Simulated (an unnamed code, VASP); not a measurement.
# Cross-check of Ga24Si31N24O61 (amorphous SiO2 against GaN(10-10), 14.0 A) between VASP and the unnamed code, part 2 of 2

Aim: how closely do two programs agree when they are given the same cell, functional and k mesh? Of the first pair: The structure shown is the start of the unnamed-code relaxation below; VASP solves that cell, so the two are compared at the walk's first step.

VASP 6.6.1 and the unnamed code.

So far: The structure; the unnamed code: relaxation, PBE.

### 3. VASP: single point, PBE, start cell, pair 1

Level of this step: PBE; plane waves and PAW (Ga_d, N, Si, O) (VASP).

The same cell, functional, mesh and smearing now go to VASP, with its own data sets.

Lines of VASP's logs that name or quote its potential files are left out.

INCAR

```
SYSTEM = Ga24Si31N24O61
PREC = Accurate
ENCUT = 520
EDIFF = 1E-06
NELM = 120
ISMEAR = -1
SIGMA = 0.025
LREAL = Auto
ALGO = Normal
GGA = PE
NBANDS = 559
LORBIT = 11
LWAVE = .FALSE.
LCHARG = .FALSE.
ISIF = 2
LASPH = .TRUE.
GGA_COMPAT = .FALSE.
EFERMI = MIDGAP
```

POSCAR

```
Ga24Si31N24O61
1.0
   10.4600000000      0.0000000000      0.0000000000
    0.0000000000      9.6300000000      0.0000000000
    0.0000000000      0.0000000000     19.4985600000
Ga N Si O
24 24 31 61
Direct
    0.0031166348      0.9930425753      0.2053279832
    0.2550000000      0.9856593977      0.0342179115
[... 46 atom lines left out ...]
    0.9055736138      0.3648182762      0.3354298984
    0.3512523901      0.2622014538      0.3044019661
[... 2 atom lines left out ...]
    0.2120267686      0.0888058152      0.5275774211
[... 5 atom lines left out ...]
    0.3616061185      0.5010280374      0.4165897379
    0.1960133843      0.4001973001      0.5343112517
    0.9577820268      0.2153167186      0.7627178622
[... 1 atom line left out ...]
    0.1913193117      0.8322741433      0.6292413388
    0.0164435946      0.6160332295      0.5449581918
    0.1707934990      0.4196365524      0.7002106822
[... 4 atom lines left out ...]
    0.7882217973      0.5820560748      0.5558820754
[... 2 atom lines left out ...]
    0.8190917782      0.3475597092      0.4992625096
    0.7587476099      0.0414018692      0.5378807461
    0.2822084130      0.0034579439      0.3839001444
[... 3 atom lines left out ...]
    0.4902390057      0.1108099688      0.4928517798
    0.1988623327      0.0090758048      0.4539617285
[... 1 atom line left out ...]
    0.8243021033      0.9845898235      0.4674704183
    0.7056214149      0.4666251298      0.5124993846
    0.5666730402      0.2214330218      0.4416582558
    0.1118738050      0.5672377985      0.7268998326
    0.4788623327      0.5186604361      0.6291695387
    0.3651338432      0.1324506750      0.5378807461
[... 1 atom line left out ...]
    0.7867399618      0.9345275182      0.5994493952
[... 1 atom line left out ...]
    0.8555162524      0.3232191070      0.4197386884
    0.0419216061      0.2923676012      0.3212493641
    0.0769694073      0.7260539979      0.5984390642
    0.2754110899      0.8625337487      0.3443587629
[... 3 atom lines left out ...]
    0.4934034417      0.5827206646      0.4340217944
[... 5 atom lines left out ...]
    0.1906883365      0.4336967809      0.6155223770
    0.2620172084      0.6063655244      0.3807101653
    0.8049043977      0.2059397715      0.5440914611
[... 2 atom lines left out ...]
    0.2079254302      0.8828971963      0.7082984590
    0.3828298279      0.3816614746      0.3592111417
    0.1101338432      0.5253686397      0.4976982916
    0.9422275335      0.0496780893      0.7447524330
[... 8 atom lines left out ...]
    0.9265487572      0.5322429907      0.3448511070
    0.3199139579      0.3950674974      0.7270588187
    0.3248183556      0.4195742471      0.4884617120
[... 4 atom lines left out ...]
    0.2612141491      0.1442471443      0.3405584823
    0.1719789675      0.9783800623      0.5858176194
    0.0771032505      0.2875700935      0.7163605928
    0.9128202677      0.4645586708      0.5663392579
[... 1 atom line left out ...]
    0.3206118547      0.7453790239      0.6105681650
    0.6006214149      0.0387227414      0.5361985706
[... 1 atom line left out ...]
    0.4415774379      0.0217341641      0.4172102966
[... 1 atom line left out ...]
    0.8860803059      0.6854724818      0.5112685244
[... 1 atom line left out ...]
    0.1956214149      0.0435514019      0.8239223820
```

KPOINTS

```
Automatic mesh
0
Gamma
1 1 1
0 0 0
```

The projector-augmented-wave data sets are Ga_d, N, Si and O (PBE family, release 64).

Command:

```
$ export OMP_NUM_THREADS=3
$ mpirun -np 1 vasp_gam
```

Numbers of over 12 decimals in the logs are rounded to 6 here.

Output:

```text
[banner, memory and clock lines left out]
running    1 mpi-ranks, on    1 nodes
[...]
Offloading initialized ...    1 GPUs detected
[...]
LDA part: xc-table for (Slater+PW92), standard interpolation
 POSCAR, INCAR and KPOINTS ok, starting setup
[...]
entering main loop
       N       E                     dE             d eps       ncg     rms          rms(c)
DAV:   1     0.227628369414E+05    0.22763E+05   -0.35653E+05  1118   0.247E+03
DAV:   2     0.548048484839E+04   -0.17282E+05   -0.16388E+05  1118   0.759E+02
DAV:   3    -0.323282430633E+03   -0.58038E+04   -0.54071E+04  1574   0.336E+02
DAV:   4    -0.109442607146E+04   -0.77114E+03   -0.76011E+03  1588   0.132E+02
[...]
DAV:  19    -0.978732117044E+03   -0.26800E-05   -0.10425E-04  1404   0.280E-02    0.114E-02
DAV:  20    -0.978732115697E+03    0.13465E-05   -0.11203E-05  1532   0.250E-02    0.562E-03
DAV:  21    -0.978732115642E+03    0.55108E-07   -0.60031E-06  1228   0.968E-03
   1 F= -.97873212E+03 E0= -.97873212E+03  d E =-.120049E-08
```

Parts of OUTCAR (step 3):

```text
  FREE ENERGIE OF THE ION-ELECTRON SYSTEM (eV)
  ---------------------------------------------------
  free  energy   TOTEN  =      -978.7321156421 eV

  energy  without entropy=     -978.7321156409  energy(sigma->0) =     -978.73211564

[... 1 further part left out ...]
```

The run ends at a pressure of 0.35 GPa, with forces up to 2.3 eV/Å.

### 4. Comparison

Known differences besides the potentials themselves: the cutoff is 420 eV in the unnamed code and 520 eV in VASP (PREC = Accurate, projectors in real space). Total energies have different zeros and are not compared.

Forces on 10 of the 140 atoms, those with the largest forces and the largest differences (eV/Å; atoms numbered as in POSCAR):

| atom | unnamed code x, y, z | VASP x, y, z |
| --- | --- | --- |
| Si53 | -0.625, 2.129, 0.354 | -0.669, 2.176, 0.391 |
| Si55 | 0.033, 0.005, -0.004 | 0.045, -0.092, 0.040 |
| Si60 | 0.139, -1.795, -0.149 | 0.145, -1.855, -0.149 |
| Si65 | -0.025, -0.033, 0.207 | -0.014, -0.045, 0.178 |
| O80 | -0.071, -0.144, -0.219 | -0.069, -0.145, -0.223 |
| O87 | 0.463, -0.105, -0.006 | 0.430, -0.102, 0.002 |
| O92 | -0.009, 0.003, 0.019 | 0.091, -0.055, 0.040 |
| O118 | -0.010, 0.007, -0.009 | 0.056, 0.055, 0.058 |
| O123 | 0.209, 0.170, -0.141 | 0.229, 0.170, -0.162 |
| O129 | -0.019, -0.378, 0.226 | -0.017, -0.401, 0.241 |

The forces differ by 28 meV/Å r.m.s., which is 17.9 % of the r.m.s. force of 0.154 eV/Å (both taken over all components).

### 5. The unnamed code: relaxation, PBE

This run makes the geometry at which the two programs are then compared.

The structure compared here is the end of the unnamed-code relaxation.

This is the run of step 2 again, met here at its other cell.

### 6. VASP: single point, PBE, relaxed atoms in a fixed cell, pair 2

The same cell, functional, mesh and smearing now go to VASP, with its own data sets.

INCAR is that of step 3.

POSCAR

```
Ga24Si31N24O61
1.0
   10.4600000000      0.0000000000      0.0000000000
    0.0000000000      9.6300000000      0.0000000000
    0.0000000000      0.0000000000     19.4985600000
Ga N Si O
24 24 31 61
Direct
    0.0027800000      0.9939600000      0.2057200000
    0.2546500000      0.9858300000      0.0345000000
[... 46 atom lines left out ...]
    0.9046900000      0.3652900000      0.3351200000
    0.3529700000      0.2647600000      0.3034100000
[... 2 atom lines left out ...]
    0.2133100000      0.1109200000      0.5311000000
[... 5 atom lines left out ...]
    0.3603400000      0.4999400000      0.4171100000
    0.1991400000      0.3759200000      0.5341200000
    0.9561600000      0.2119400000      0.7640800000
[... 1 atom line left out ...]
    0.1942500000      0.8370600000      0.6258000000
    0.0231800000      0.6059400000      0.5435500000
    0.1700400000      0.4138600000      0.7003200000
[... 4 atom lines left out ...]
    0.7933500000      0.5813300000      0.5554700000
[... 2 atom lines left out ...]
    0.8189800000      0.3469100000      0.4989600000
    0.7615100000      0.0403900000      0.5377200000
    0.2791500000      0.0120000000      0.3861500000
[... 3 atom lines left out ...]
    0.4929000000      0.1140300000      0.4942700000
    0.1957900000      0.0366100000      0.4553600000
[... 1 atom line left out ...]
    0.8257500000      0.9831300000      0.4671200000
    0.7076400000      0.4674900000      0.5123600000
    0.5696800000      0.2235600000      0.4424100000
    0.1084500000      0.5624300000      0.7237000000
    0.4773800000      0.5195800000      0.6277700000
    0.3713600000      0.1364200000      0.5418600000
[... 1 atom line left out ...]
    0.7907800000      0.9345900000      0.5994800000
[... 1 atom line left out ...]
    0.8560200000      0.3223900000      0.4195600000
    0.0414100000      0.2936200000      0.3212900000
    0.0864400000      0.7231300000      0.5929500000
    0.2701800000      0.8660300000      0.3507900000
[... 3 atom lines left out ...]
    0.4915000000      0.5824400000      0.4356300000
[... 5 atom lines left out ...]
    0.1883900000      0.4149700000      0.6150300000
    0.2600700000      0.6072700000      0.3828800000
    0.8088700000      0.2047100000      0.5436700000
[... 2 atom lines left out ...]
    0.2077600000      0.8822400000      0.7061500000
    0.3837700000      0.3856300000      0.3575100000
    0.1095800000      0.5020800000      0.4980600000
    0.9412100000      0.0465800000      0.7452200000
[... 8 atom lines left out ...]
    0.9242600000      0.5328700000      0.3448700000
    0.3200200000      0.3965700000      0.7268600000
    0.3258900000      0.4091300000      0.4869900000
[... 4 atom lines left out ...]
    0.2617100000      0.1472300000      0.3383600000
    0.1728200000      0.9873600000      0.5850000000
    0.0778200000      0.2821200000      0.7188600000
    0.9137500000      0.4607900000      0.5678000000
[... 1 atom line left out ...]
    0.3253700000      0.7525700000      0.6078700000
    0.6037800000      0.0390100000      0.5361200000
[... 1 atom line left out ...]
    0.4397000000      0.0275200000      0.4187800000
[... 1 atom line left out ...]
    0.8939400000      0.6786400000      0.5094300000
[... 1 atom line left out ...]
    0.1925500000      0.0403300000      0.8233800000
```

KPOINTS is that of step 3.

Output:

```text
[... set-up lines as in an earlier step ...]
 entering main loop
       N       E                     dE             d eps       ncg     rms          rms(c)
DAV:   1     0.227743834989E+05    0.22774E+05   -0.35647E+05  1118   0.247E+03
DAV:   2     0.548642004645E+04   -0.17288E+05   -0.16371E+05  1118   0.763E+02
DAV:   3    -0.322143003665E+03   -0.58086E+04   -0.54208E+04  1590   0.335E+02
DAV:   4    -0.109526272554E+04   -0.77312E+03   -0.76220E+03  1604   0.132E+02
[...]
DAV:  21    -0.979230422724E+03   -0.19014E-06   -0.11300E-05  1068   0.170E-02    0.407E-03
DAV:  22    -0.979230423576E+03   -0.85124E-06   -0.12119E-05  1228   0.962E-03    0.227E-03
DAV:  23    -0.979230423576E+03   -0.39290E-09   -0.20567E-06   908   0.512E-03
   1 F= -.97923042E+03 E0= -.97923042E+03  d E =-.163472E-08
```

OUTCAR, selected parts (step 6):

```text
  FREE ENERGIE OF THE ION-ELECTRON SYSTEM (eV)
  ---------------------------------------------------
  free  energy   TOTEN  =      -979.2304235760 eV

  energy  without entropy=     -979.2304235744  energy(sigma->0) =     -979.23042358

[... 1 part as in an earlier step ...]
```

The run ends at a pressure of 0.02 GPa, with forces up to 0.12 eV/Å.

### 7. Differences

Both answers:

| quantity | unnamed code | VASP | difference |
| --- | --- | --- | --- |
| gap on the k mesh (eV) | 1.075 | 1.051 | +0.024 |

Forces on 7 of the 140 atoms, those with the largest forces and the largest differences (eV/Å; atoms numbered as in POSCAR):

| atom | unnamed code x, y, z | VASP x, y, z |
| --- | --- | --- |
| Si55 | -0.003, 0.005, -0.005 | 0.003, -0.086, 0.040 |
| Si66 | -0.002, 0.004, -0.023 | 0.054, 0.038, -0.085 |
| Si67 | -0.007, -0.002, 0.000 | -0.021, 0.078, -0.076 |
| Si72 | -0.001, 0.003, -0.004 | 0.021, 0.034, 0.082 |
| Si76 | -0.003, -0.009, 0.001 | -0.011, -0.041, 0.085 |
| O92 | -0.002, 0.000, -0.003 | 0.099, -0.059, 0.017 |
| O118 | 0.001, 0.000, 0.001 | 0.068, 0.048, 0.072 |

The forces differ by 28 meV/Å r.m.s., where the r.m.s. force is 0.005 eV/Å in the unnamed code and 0.028 eV/Å in VASP: the atoms lie near their places of rest in the unnamed code, so a percentage would say little (all taken over all components). A gap on the mesh is an upper bound, since the band edges may lie between its points.

### 8. Outcome

```yaml
r_m_s_force_difference_single_point_pbe_start_cell_pair_1: 28 meV/Å
r_m_s_force_difference_single_point_pbe_relaxed_atoms_in_a_fixed_cell_pair_2: 28 meV/Å
```

What this shows: The r.m.s. force difference is 28 meV/Å (single point, PBE, relaxed atoms in a fixed cell, pair 2), beyond the 12 meV/Å picked in this series as the mark of a large difference. What causes the difference of the single point, PBE, start cell, pair 1 pair stays open here. What causes the difference of the single point, PBE, relaxed atoms in a fixed cell, pair 2 pair stays open here. Such differences can come from data sets, numerical settings and the points named under the comparisons, not from the functional's error against experiment.

[Lines on the potential files, build, host, timing and source positions are cut from VASP's logs without a mark.]

[Logs are printed without paths, hosts, clocks, repeated set-up lines and the standing remarks that a program may print on its own settings, such as how far it seeks lower states.]

[Hosts, paths, dates, database ids (printed as entryN), source tags and the programs' standing remarks are cut or masked in the printed files.]

[VASP runs that did not converge can be left out without a line of their own.]
